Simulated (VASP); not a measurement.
A hop in W (bcc): Cu adatom between hollow sites of the close-packed face, in a supercell of 28 atoms. Nudged elastic band with 3 images between relaxed ends, without a climbing image, so the barrier is a lower bound. Level of theory: PBE GGA, VASP's PBE PAW potentials (set 64) (plane waves; VASP). Numerical set-up: PREC = Normal, LREAL = Auto, ISYM = 0, 400 eV cut-off, 2×2×1 Monkhorst-Pack mesh, first-order Methfessel-Paxton smearing of 0.10 eV, potentials W Cu.

The cell holds a wide vacuum, so values per volume refer to the whole cell.

First end (POSCAR):

```
CuW27
1.0
     9.517349    0.000000    0.000000
     4.758674    6.729782    0.000000
     0.000000    0.000000   20.784938
W Cu
27 1
Direct
     0.999215    0.000871    0.449877
     0.333249    0.000872    0.449889
     0.665846    0.001664    0.449981
     0.999064    0.335320    0.450255
     0.333323    0.335082    0.449845
     0.664931    0.335125    0.449847
     0.999247    0.669561    0.450054
     0.332351    0.668692    0.449919
     0.664618    0.669536    0.450053
     0.833328    0.335279    0.552551
     0.164777    0.335275    0.552535
     0.498969    0.335394    0.553937
     0.831403    0.670416    0.554202
     0.165140    0.668795    0.554037
     0.499246    0.668878    0.554040
     0.832566    0.001992    0.554116
     0.166349    0.000561    0.553987
     0.498682    0.002058    0.554130
     0.000786    0.000825    0.657858
     0.331601    0.000932    0.657868
     0.664154    0.005071    0.659626
     0.998813    0.335616    0.657110
     0.325405    0.334625    0.657951
     0.673379    0.334586    0.657919
     0.997081    0.670349    0.657986
     0.333242    0.666798    0.659711
     0.665718    0.670467    0.657984
     0.485853    0.362026    0.749684
```

Last end:

```
CuW27
1.0
     9.517349    0.000000    0.000000
     4.758674    6.729782    0.000000
     0.000000    0.000000   20.784938
W Cu
27 1
Direct
     0.999261    0.002710    0.450053
     0.332259    0.002134    0.449912
     0.664705    0.002829    0.450062
     0.999278    0.334146    0.449941
     0.333257    0.334258    0.449915
     0.666053    0.334658    0.450045
     0.999099    0.668504    0.450275
     0.333296    0.668339    0.449812
     0.664951    0.668464    0.449825
     0.832665    0.335268    0.554107
     0.166394    0.333957    0.554019
     0.498872    0.335262    0.554104
     0.833432    0.668415    0.552525
     0.164768    0.668392    0.552552
     0.499018    0.668569    0.553807
     0.831574    0.003472    0.554289
     0.165237    0.002018    0.554041
     0.499391    0.002094    0.554027
    -0.002741    0.003413    0.658034
     0.333405   -0.000150    0.659642
     0.665902    0.003469    0.658002
     1.000811    0.334118    0.657846
     0.331726    0.334131    0.657865
     0.664337    0.338025    0.659506
     0.998896    0.668684    0.657168
     0.325629    0.667744    0.657913
     0.673254    0.667600    0.657880
     0.483601    0.699478    0.749786
```

Task: Predict the energy profile and the barrier.

Result: 
```
image  path length (Å)  E − E(first end) (eV)
-----  ---------------  ---------------------
0                 0.00                  0.000
1                 0.74                  0.148
2                 1.49                  0.274
3                 2.25                  0.032
4                 3.01                  0.001
```
The highest image is number 2 (counting the first end as 0), 1.49 Å along the path. The barrier is 0.27 eV forward and 0.27 eV back; the ends differ by 0.00 eV.

The cell is a thin slab with vacuum, built from W (bcc): Cu adatom between hollow sites of the close-packed face.
